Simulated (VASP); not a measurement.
Write the native input for VASP 6.6.1 that does the following.

```
Task                   : electric field gradients
Functional             : r2SCAN
Potentials or basis    : VASP PAW PBE potentials, release 64 (Sr_sv, Ca_sv, F)
Cutoff                 : 520 eV
k mesh                 : 3 × 3 × 3
Occupations            : fermi-dirac, width 0.01 eV
Spin                   : no spin polarisation
Dipole correction      : no
Further INCAR settings : LREAL = Auto; ALGO = Normal; EDIFF = 1e-08; NBANDS = 114
```

The system is SrCa7F16 (a cell with a defect) (Fluorite).

```
Sr Ca F
1.0
     0.00000    5.46200    5.46200
     5.46200    0.00000    5.46200
     5.46200    5.46200    0.00000
Sr Ca F
1 7 16
Direct
  0.00000 0.00000 0.00000
  0.00000 0.00000 0.50000
  0.00000 0.50000 0.00000
  0.00000 0.50000 0.50000
  0.50000 0.00000 0.00000
  0.50000 0.00000 0.50000
  0.50000 0.50000 0.00000
  0.50000 0.50000 0.50000
  0.12868 0.12868 0.12868
  0.12868 0.12868 0.61396
  0.12868 0.61396 0.12868
  0.12698 0.62434 0.62434
  0.61396 0.12868 0.12868
  0.62434 0.12698 0.62434
  0.62434 0.62434 0.12698
  0.62434 0.62434 0.62434
  0.37566 0.37566 0.37566
  0.37566 0.37566 0.87302
  0.37566 0.87302 0.37566
  0.38604 0.87132 0.87132
  0.87302 0.37566 0.37566
  0.87132 0.38604 0.87132
  0.87132 0.87132 0.38604
  0.87132 0.87132 0.87132
```

One way to write it, as run:

POSCAR

```
SrCa7F16
1.0
    0.0000000000      5.4620000000      5.4620000000
    5.4620000000      0.0000000000      5.4620000000
    5.4620000000      5.4620000000      0.0000000000
Sr Ca F
1 7 16
Direct
    0.0000000000      0.0000000000      0.0000000000
    0.0000000000      0.0000000000      0.5000000000
    0.0000000000      0.5000000000      0.0000000000
    0.0000000000      0.5000000000      0.5000000000
    0.5000000000      0.0000000000      0.0000000000
    0.5000000000      0.0000000000      0.5000000000
    0.5000000000      0.5000000000      0.0000000000
    0.5000000000      0.5000000000      0.5000000000
    0.1286809509      0.1286809509      0.1286809509
    0.1286809509      0.1286809509      0.6139571473
    0.1286809509      0.6139571473      0.1286809509
    0.1269838965      0.6243387012      0.6243387012
    0.6139571473      0.1286809509      0.1286809509
    0.6243387012      0.1269838965      0.6243387012
    0.6243387012      0.6243387012      0.1269838965
    0.6243387012      0.6243387012      0.6243387012
    0.3756612988      0.3756612988      0.3756612988
    0.3756612988      0.3756612988      0.8730161035
    0.3756612988      0.8730161035      0.3756612988
    0.3860428527      0.8713190491      0.8713190491
    0.8730161035      0.3756612988      0.3756612988
    0.8713190491      0.3860428527      0.8713190491
    0.8713190491      0.8713190491      0.3860428527
    0.8713190491      0.8713190491      0.8713190491
```

INCAR.step1

```
PREC     = Accurate       # precision mode
ENCUT    = 520            # plane-wave cutoff, eV
ISMEAR   = -1             # smearing method
SIGMA    = 0.01           # smearing width, eV
LREAL    = Auto         
LASPH    = T              # aspherical terms in the spheres
NELM     = 60             # most SCF steps
NBANDS   = 114            # bands
GGA      = PE             # functional
ALGO     = Normal         # electronic algorithm
EDIFF    = 1E-4           # SCF threshold, eV
LWAVE    = T              # write WAVECAR
LCHARG   = F              # write CHGCAR
```

INCAR.step2

```
PREC     = Accurate       # precision mode
ENCUT    = 520            # plane-wave cutoff, eV
EDIFF    = 1E-8           # SCF threshold, eV
ISMEAR   = -1             # smearing method
SIGMA    = 0.01           # smearing width, eV
LREAL    = Auto         
LASPH    = T              # aspherical terms in the spheres
NELM     = 60             # most SCF steps
ALGO     = Normal         # electronic algorithm
ISIF     = 2              # what is computed and relaxed
LWAVE    = F              # write WAVECAR
LCHARG   = F              # write CHGCAR
METAGGA  = R2SCAN         # meta-GGA
LMIXTAU  = T            
LEFG     = T            
NBANDS   = 114            # bands
ISTART   = 1
```

KPOINTS

```
Automatic mesh
0
Gamma
  3 3 3
```

Potentials or basis: VASP PAW PBE potentials, release 64 (Sr_sv, Ca_sv, F).

Launch:

```sh
$ cat potpaw_PBE.64/Sr_sv/POTCAR potpaw_PBE.64/Ca_sv/POTCAR potpaw_PBE.64/F/POTCAR > POTCAR
$ cp INCAR.step1 INCAR
$ mpirun -np 1 vasp_std > vasp.out
$ cp INCAR.step2 INCAR
$ mpirun -np 1 vasp_std > vasp.out
```

Results of the run:

| Item | Value |
| --- | --- |
| Pressure | 1.7 GPa |
| Largest force | 0.027 eV/Å |
| Band gap on the k mesh | 7.95 eV, direct |

Caveat: the PAW data sets were made with another functional, which shifts forces and pressure a little.

It took 16 min on 1 thread of AMD EPYC 9R45 (Zen 5), with other jobs on the host, peak memory 0.56 GiB.
